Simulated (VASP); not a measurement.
Given:

```
BiFeO3
1.0
    2.74880     1.58702     4.56064
   -2.74880     1.58702     4.56064
    0.00000    -3.17404     4.56064
Fe Bi O
2 2 6
Direct
  0.22334   0.22334   0.22334
  0.72334   0.72334   0.72334
  0.49893   0.49893   0.49893
  0.99893   0.99893   0.99893
  0.03615   0.88483   0.43368
  0.43368   0.03615   0.88483
  0.88483   0.43368   0.03615
  0.93368   0.38483   0.53615
  0.38483   0.53615   0.93368
  0.53615   0.93368   0.38483
```

Method: LDA (Ceperley-Alder, Perdew-Zunger) + U (Dudarev), VASP's LDA PAW potentials (set 64) (plane waves; VASP 6.6.1). Settings: 400 eV cut-off, 3×3×3 Γ-centred mesh, Fermi-Dirac smearing of 0.020 eV, potentials Fe Bi_d O, U − J: Fe 5.30 eV.

At this cut-off the stress carries a Pulay error, which pulls relaxed volumes low. The run has a spin-polarised start. The order computed is ferromagnetic, whereas real BiFeO3 is essentially a G-type antiferromagnet. Other spin orders were not tried in this run.

Estimate the cell moment, energy per atom (σ→0), pressure.

```
Item                           Result
---------------------  --------------
cell moment                  10.00 μB
energy per atom (σ→0)  -6.927 eV/atom
pressure                    -3.21 GPa
```

Give the moment on each site (PAW-sphere projection).

| site | moment (μB) |
|---|---|
| Fe1 | 4.35 |
| Fe2 | 4.35 |
| Bi3 | 0.02 |
| Bi4 | 0.02 |
| O5 | 0.19 |
| O6 | 0.19 |
| O7 | 0.19 |
| O8 | 0.19 |
| O9 | 0.19 |
| O10 | 0.19 |

The absolute energy has meaning only against runs of the same code, potentials and settings.

The structure comes from a computed database's FeBiO3 entry; how it stands against other phases isn't given here. The cell was not relaxed at this level. The k-mesh is coarse (spacing up to 0.47 per Å, 2π included), so the numbers may not be converged in it.
